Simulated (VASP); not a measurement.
# MgZn3O4 (Pm-3m) in VASP: vibrations by perturbation theory with LDA

Aim: the vibrations by perturbation theory of MgZn3O4 with LDA.

Program: VASP 6.6.1. These are calculated values, not measurements. Logs are shortened: lines on timing, memory, paths and dates and some standing lists are left out, and cuts for length are marked.

## (1) The cell of the first run

The structure is cubic, space group Pm-3m (No. 221). The conventional cell has a = 4.202 Å, b = 4.202 Å, c = 4.202 Å, α = 90.00°, β = 90.00°, γ = 90.00°. Within 2.8 Å of O (site symmetry 4/mmm) lie 2 Mg at 2.10 Å and 4 Zn at 2.10 Å. Within 2.8 Å of O (site symmetry m-3m) lie 6 Zn at 2.10 Å. Within 2.8 Å of Mg (site symmetry m-3m) lie 6 O at 2.10 Å. Zn (site symmetry 4/mmm) has 6 O at 2.10 Å within 2.8 Å.

## (2) Vibrations by perturbation theory, LDA

Contents of INCAR:

```
PREC = Accurate ; ENCUT = 520
EDIFF = 1E-8 ; ISMEAR = 0
SIGMA = 0.01 ; LREAL = F
LASPH = T ; NELM = 100
ALGO = Normal ; ISIF = 2
LWAVE = F ; LCHARG = T
IBRION = 8 ; NSW = 1
LEPSILON = T
```

Contents of KPOINTS:

```
Automatic mesh
0
Gamma
  6 6 6
```

Contents of POSCAR:

```
MgZn3O4
1.0
    4.2016101548      0.0000000000      0.0000000000
    0.0000000000      4.2016101548      0.0000000000
    0.0000000000      0.0000000000      4.2016101548
O Mg Zn
4 1 3
Direct
    0.5000000000      0.5000000000      0.5000000000
    0.0000000000      0.0000000000      0.5000000000
    0.0000000000      0.5000000000      0.0000000000
    0.5000000000      0.0000000000      0.0000000000
    0.0000000000      0.5000000000      0.5000000000
    0.0000000000      0.0000000000      0.0000000000
    0.5000000000      0.5000000000      0.0000000000
    0.5000000000      0.0000000000      0.5000000000
```

Potentials or basis: VASP PAW LDA potentials, release 64 (O, Mg, Zn).

Run with:

```bash
> cat potpaw_LDA.64/O/POTCAR potpaw_LDA.64/Mg/POTCAR potpaw_LDA.64/Zn/POTCAR > POTCAR
> mpirun -np 1 vasp_std > vasp.out
```

OUTCAR:

```text
PREC = Accurate
   ENCUT = 520
   EDIFF = 1E-8
   ISMEAR = 0
   LREAL = F
   LASPH = T
   NELM = 100
   ISIF = 2
   IBRION = 8
   NSW = 1
   LEPSILON = T

 ion  position               nearest neighbor table
   1  0.500  0.500  0.500-   5 2.10   7 2.10   8 2.10   7 2.10   8 2.10   5 2.10
   2  0.000  0.000  0.500-   5 2.10   6 2.10   8 2.10   6 2.10   5 2.10   8 2.10
   3  0.000  0.500  0.000-   5 2.10   6 2.10   7 2.10   5 2.10   6 2.10   7 2.10
   4  0.500  0.000  0.000-   6 2.10   7 2.10   8 2.10   8 2.10   7 2.10   6 2.10
   5  0.000  0.500  0.500-   1 2.10   2 2.10   3 2.10   3 2.10   2 2.10   1 2.10   6 2.97   6 2.97
                             7 2.97   7 2.97   6 2.97   8 2.97   6 2.97   8 2.97   7 2.97   8 2.97
   6  0.000  0.000  0.000-   2 2.10   3 2.10   4 2.10   2 2.10   3 2.10   4 2.10   5 2.97   5 2.97
                             8 2.97   7 2.97   5 2.97   7 2.97   5 2.97   8 2.97   7 2.97   8 2.97
   7  0.500  0.500  0.000-   1 2.10   3 2.10   4 2.10   1 2.10   4 2.10   3 2.10   5 2.97   5 2.97
                             8 2.97   6 2.97   6 2.97   8 2.97   8 2.97   8 2.97   5 2.97   6 2.97
   8  0.500  0.000  0.500-   1 2.10   2 2.10   4 2.10   4 2.10   1 2.10   2 2.10   5 2.97   6 2.97
                             7 2.97   6 2.97   5 2.97   7 2.97   7 2.97   7 2.97   5 2.97   6 2.97

  LATTYP: Found a simple cubic cell.
 ALAT       =     4.2016101548

  Lattice vectors:

 A1 = (   4.2016101548,   0.0000000000,   0.0000000000)
 A2 = (   0.0000000000,   4.2016101548,   0.0000000000)
 A3 = (   0.0000000000,   0.0000000000,   4.2016101548)

Analysis of symmetry for initial positions (statically):
=====================================================================
 Subroutine PRICEL returns:
 Original cell was already a primitive cell.

 Routine SETGRP: Setting up the symmetry group for a
 simple cubic supercell.

 Subroutine GETGRP returns: Found 48 space group operations
 (whereof 16 operations were pure point group operations)
 out of a pool of 48 trial point group operations.

The static configuration has the point symmetry D_4h.
 The point group associated with its full space group is O_h .

Analysis of symmetry for dynamics (positions and initial velocities):
=====================================================================
 Subroutine PRICEL returns:
 Original cell was already a primitive cell.

 Routine SETGRP: Setting up the symmetry group for a
 simple cubic supercell.

 Subroutine GETGRP returns: Found 48 space group operations
 (whereof 16 operations were pure point group operations)
 out of a pool of 48 trial point group operations.

The dynamic configuration has the point symmetry D_4h.
[... 1086 lines left out ...]
    3     0.00000     0.00000    -1.87264
 ion    4
    1    -2.39853     0.00000    -0.00000
    2     0.00000    -2.39853     0.00000
    3     0.00000    -0.00000    -2.39853
 ion    5
    1     2.02040     0.00000     0.00000
    2    -0.00000     2.02040     0.00000
    3     0.00000     0.00000     2.02040
 ion    6
    1     2.36510     0.00000     0.00000
    2     0.00000     2.35363     0.00000
    3    -0.00000     0.00000     2.35363
 ion    7
    1     2.35363    -0.00000     0.00000
    2     0.00000     2.36510     0.00000
    3     0.00000     0.00000     2.35363
 ion    8
    1     2.35363    -0.00000     0.00000
    2     0.00000     2.35363    -0.00000
    3     0.00000     0.00000     2.36510

 INTERNAL STRAIN TENSOR FOR ION    8 for displacements in x,y,z  (eV/Angst):
          X           Y           Z          XY          YZ          ZX
  --------------------------------------------------------------------------------
  x     0.00000     0.00000     0.00000     0.00000     0.00000     0.00000
  y     0.00000     0.00000     0.00000     0.00000     0.00000     0.00000
  z     0.00000     0.00000     0.00000     0.00000     0.00000     0.00000

 SECOND DERIVATIVES (NOT SYMMETRIZED)
 ------------------------------------
               1X          1Y          1Z          2X          2Y          2Z          3X          3Y          3Z          4X          4Y          4Z          5X          5Y          5Z          6X          6Y          6Z          7X          7Y          7Z          8X          8Y          8Z
  1X    -9.035018   -0.000000   -0.000000    2.727570   -0.000000   -0.000000    2.727570   -0.000000    0.000000   -0.273597   -0.000000    0.000000    3.348289   -0.000000    0.000000   -0.207790   -0.000000   -0.000000    0.356488   -0.000000    0.000000    0.356488   -0.000000    0.000000
  1Y     0.000000   -8.848139    0.000000    0.000000    2.723383    0.000000    0.000000   -0.303411    0.000000    0.000000    2.506363    0.000000    0.000000    0.865075    0.000000    0.000000   -0.195499    0.000000    0.000000    0.006254    0.000000    0.000000    3.245974    0.000000
  1Z     0.000000    0.000000   -8.848139    0.000000    0.000000   -0.303411    0.000000    0.000000    2.723383    0.000000    0.000000    2.506363    0.000000    0.000000    0.865075    0.000000    0.000000   -0.195499    0.000000    0.000000    3.245974    0.000000    0.000000    0.006254
  2X     2.723383    0.000000    0.000000   -8.848139    0.000000    0.000000   -0.303411    0.000000    0.000000    2.506363    0.000000    0.000000    0.865075    0.000000    0.000000    0.006254    0.000000    0.000000   -0.195499    0.000000    0.000000    3.245974    0.000000    0.000000
  2Y    -0.000000    2.727570   -0.000000   -0.000000   -9.035018    0.000000   -0.000000    2.727570    0.000000    0.000000   -0.273597   -0.000000   -0.000000    3.348289    0.000000    0.000000    0.356488   -0.000000   -0.000000   -0.207790   -0.000000    0.000000    0.356488   -0.000000
  2Z     0.000000    0.000000   -0.303411    0.000000    0.000000   -8.848139    0.000000    0.000000    2.723383    0.000000    0.000000    2.506363    0.000000    0.000000    0.865075    0.000000    0.000000    3.245974    0.000000    0.000000   -0.195499    0.000000    0.000000    0.006254
  3X     2.723383    0.000000    0.000000   -0.303411    0.000000    0.000000   -8.848139    0.000000    0.000000    2.506363    0.000000    0.000000    0.865075    0.000000    0.000000    0.006254    0.000000    0.000000    3.245974    0.000000    0.000000   -0.195499    0.000000    0.000000
  3Y     0.000000   -0.303411    0.000000    0.000000    2.723383    0.000000    0.000000   -8.848139    0.000000    0.000000    2.506363    0.000000    0.000000    0.865075    0.000000    0.000000    3.245974    0.000000    0.000000    0.006254    0.000000    0.000000   -0.195499    0.000000
  3Z     0.000000   -0.000000    2.727570   -0.000000    0.000000    2.727570    0.000000   -0.000000   -9.035018   -0.000000    0.000000   -0.273597    0.000000    0.000000    3.348289   -0.000000    0.000000    0.356488   -0.000000    0.000000    0.356488   -0.000000   -0.000000   -0.207790
  4X    -0.275437   -0.000000   -0.000000    2.509607    0.000000    0.000000    2.509607    0.000000    0.000000   -8.190076   -0.000000   -0.000000   -0.002524   -0.000000    0.000000    3.592966    0.000000    0.000000   -0.072071    0.000000   -0.000000   -0.072071    0.000000    0.000000
  4Y     0.000000    2.509607    0.000000   -0.000000   -0.275437    0.000000   -0.000000    2.509607    0.000000   -0.000000   -8.190076    0.000000   -0.000000   -0.002524    0.000000   -0.000000   -0.072071    0.000000   -0.000000    3.592966   -0.000000    0.000000   -0.072071    0.000000
  4Z    -0.000000    0.000000    2.509607    0.000000   -0.000000    2.509607    0.000000    0.000000   -0.275437   -0.000000   -0.000000   -8.190076    0.000000    0.000000   -0.002524    0.000000   -0.000000   -0.072071   -0.000000    0.000000   -0.072071    0.000000    0.000000    3.592966
  5X     3.349264   -0.000000    0.000000    0.867289    0.000000    0.000000    0.867289   -0.000000    0.000000   -0.004021   -0.000000   -0.000000   -8.793596   -0.000000    0.000000   -0.676233    0.000000   -0.000000    2.195004   -0.000000    0.000000    2.195004    0.000000   -0.000000
  5Y     0.000000    0.867289    0.000000   -0.000000    3.349264    0.000000    0.000000    0.867289    0.000000   -0.000000   -0.004021   -0.000000   -0.000000   -8.793596    0.000000    0.000000    2.195004    0.000000    0.000000   -0.676233   -0.000000    0.000000    2.195004    0.000000
  5Z     0.000000    0.000000    0.867289    0.000000    0.000000    0.867289    0.000000    0.000000    3.349264    0.000000   -0.000000   -0.004021   -0.000000    0.000000   -8.793596    0.000000    0.000000    2.195004   -0.000000   -0.000000    2.195004    0.000000   -0.000000   -0.676233
  6X    -0.201301   -0.000000   -0.000000    0.024300    0.000000    0.000000    0.024300    0.000000    0.000000    3.604727    0.000000   -0.000000   -0.660768    0.000000    0.000000   -7.293963    0.000000   -0.000000    2.251352   -0.000000    0.000000    2.251352    0.000000   -0.000000
  6Y     0.000000   -0.176715    0.000000    0.000000    0.381813    0.000000    0.000000    3.242154    0.000000    0.000000   -0.053719    0.000000    0.000000    2.205830    0.000000    0.000000   -7.230172    0.000000    0.000000    2.251648    0.000000    0.000000   -0.620838    0.000000
  6Z     0.000000    0.000000   -0.176715    0.000000    0.000000    3.242154    0.000000    0.000000    0.381813    0.000000    0.000000   -0.053719    0.000000    0.000000    2.205830    0.000000    0.000000   -7.230172    0.000000    0.000000   -0.620838    0.000000    0.000000    2.251648
  7X     0.381813    0.000000    0.000000   -0.176715    0.000000    0.000000    3.242154    0.000000    0.000000   -0.053719    0.000000    0.000000    2.205830    0.000000    0.000000    2.251648    0.000000    0.000000   -7.230172    0.000000    0.000000   -0.620838    0.000000    0.000000
  7Y     0.000000    0.024300    0.000000    0.000000   -0.201301   -0.000000   -0.000000    0.024300    0.000000    0.000000    3.604727   -0.000000    0.000000   -0.660768    0.000000   -0.000000    2.251352    0.000000    0.000000   -7.293963   -0.000000    0.000000    2.251352   -0.000000
  7Z     0.000000    0.000000    3.242154    0.000000    0.000000   -0.176715    0.000000    0.000000    0.381813    0.000000    0.000000   -0.053719    0.000000    0.000000    2.205830    0.000000    0.000000   -0.620838    0.000000    0.000000   -7.230172    0.000000    0.000000    2.251648
  8X     0.381813    0.000000    0.000000    3.242154    0.000000    0.000000   -0.176715    0.000000    0.000000   -0.053719    0.000000    0.000000    2.205830    0.000000    0.000000    2.251648    0.000000    0.000000   -0.620838    0.000000    0.000000   -7.230172    0.000000    0.000000
  8Y     0.000000    3.242154    0.000000    0.000000    0.381813    0.000000    0.000000   -0.176715    0.000000    0.000000   -0.053719    0.000000    0.000000    2.205830    0.000000    0.000000   -0.620838    0.000000    0.000000    2.251648    0.000000    0.000000   -7.230172    0.000000
  8Z     0.000000   -0.000000    0.024300   -0.000000    0.000000    0.024300   -0.000000    0.000000   -0.201301   -0.000000   -0.000000    3.604727    0.000000    0.000000   -0.660768   -0.000000    0.000000    2.251352    0.000000   -0.000000    2.251352   -0.000000   -0.000000   -7.293963

 Eigenvectors and eigenvalues of the dynamical matrix
 ----------------------------------------------------

   1 f  =   14.885306 THz    93.527138 2PiTHz  496.520375 cm-1    61.560653 meV
             X         Y         Z           dx          dy          dz
      2.100805  2.100805  2.100805     0.143418    0.472799    0.006096
      0.000000  0.000000  2.100805    -0.125700   -0.539444    0.006096
      0.000000  2.100805  0.000000    -0.125700    0.472799   -0.006955
      2.100805  0.000000  0.000000     0.110779   -0.416676   -0.005372
      0.000000  2.100805  2.100805    -0.028139    0.105840    0.001365
      0.000000  0.000000  0.000000    -0.016191   -0.060126   -0.000775
      2.100805  2.100805  0.000000     0.015985    0.060899   -0.000775
      2.100805  0.000000  2.100805     0.015985   -0.060126    0.000785
[... 243 lines left out ...]
  24 f/i=    0.027579 THz     0.173282 2PiTHz    0.919926 cm-1     0.114056 meV
             X         Y         Z           dx          dy          dz
      2.100805  2.100805  2.100805     0.114121   -0.209234    0.012250
      0.000000  0.000000  2.100805     0.113861   -0.209712    0.012250
      0.000000  2.100805  0.000000     0.113861   -0.209234    0.012278
      2.100805  0.000000  0.000000     0.113644   -0.208834    0.012227
      0.000000  2.100805  2.100805     0.140315   -0.257845    0.015097
      0.000000  0.000000  0.000000     0.227812   -0.419884    0.024584
      2.100805  2.100805  0.000000     0.228493   -0.418632    0.024584
      2.100805  0.000000  2.100805     0.228493   -0.419884    0.024510

--------------------------------------------------------------------------------------------------------

 MACROSCOPIC STATIC DIELECTRIC TENSOR IONIC CONTRIBUTION
 ------------------------------------------------------
          13.614665     0.000000    -0.000000
           0.000000    13.614665     0.000000
          -0.000000     0.000000    13.614665
 ------------------------------------------------------

 ELASTIC MODULI CONTR FROM IONIC RELAXATION (kBar)
 Direction    XX          YY          ZZ          XY          YZ          ZX
 --------------------------------------------------------------------------------
 XX           0.0000      0.0000      0.0000      0.0000      0.0000      0.0000
 YY           0.0000      0.0000      0.0000      0.0000      0.0000      0.0000
 ZZ           0.0000      0.0000      0.0000      0.0000      0.0000      0.0000
 XY           0.0000      0.0000      0.0000      0.0000      0.0000      0.0000
 YZ           0.0000      0.0000      0.0000      0.0000      0.0000      0.0000
 ZX           0.0000      0.0000      0.0000      0.0000      0.0000      0.0000
 --------------------------------------------------------------------------------

 PIEZOELECTRIC TENSOR IONIC CONTR  for field in x, y, z        (C/m^2)
          XX          YY          ZZ          XY          YZ          ZX
  --------------------------------------------------------------------------------
  x     0.00000     0.00000     0.00000     0.00000     0.00000     0.00000
  y     0.00000     0.00000     0.00000     0.00000     0.00000     0.00000
  z     0.00000     0.00000     0.00000     0.00000     0.00000     0.00000
```

It took 8.6 min on 1 thread of Intel Xeon 6975P-C (Granite Rapids), shared host; peak memory 0.57 GiB.

Results:

| Item | Value |
| --- | --- |
| Electronic dielectric tensor (diagonal) | 4.66 |
| Born charges (mean of the diagonal) | O -2.23, -2.40 (each value once); Mg +2.02; Zn +2.36 e |
| Highest phonon frequency at Γ, LO-TO splitting left out | 497 cm⁻¹ |

Phonon frequencies in cm⁻¹ (negative: imaginary):
| q point | frequencies |
| --- | --- |
| (0.000, 0.000, 0.000) | -1 -1 -1 144 144 144 166 166 166 253 253 253 329 329 329 390 390 390 404 404 404 497 497 497 |

Electronic dielectric tensor:
```
4.66 0.00 0.00
0.00 4.66 0.00
0.00 0.00 4.66
```

Born effective charge tensors (e):
atom 1, O
```
-1.87  0.00  0.00
 0.00 -2.41  0.00
 0.00  0.00 -2.41
```
atom 2, O
```
-2.41  0.00  0.00
 0.00 -1.87  0.00
 0.00  0.00 -2.41
```
atom 3, O
```
-2.41  0.00  0.00
 0.00 -2.41  0.00
 0.00  0.00 -1.87
```
atom 4, O
```
-2.40  0.00  0.00
 0.00 -2.40  0.00
 0.00  0.00 -2.40
```
atom 5, Mg
```
2.02 0.00 0.00
0.00 2.02 0.00
0.00 0.00 2.02
```
atom 6, Zn
```
2.37 0.00 0.00
0.00 2.35 0.00
0.00 0.00 2.35
```
atom 7, Zn
```
2.35 0.00 0.00
0.00 2.37 0.00
0.00 0.00 2.35
```
atom 8, Zn
```
2.35 0.00 0.00
0.00 2.35 0.00
0.00 0.00 2.37
```
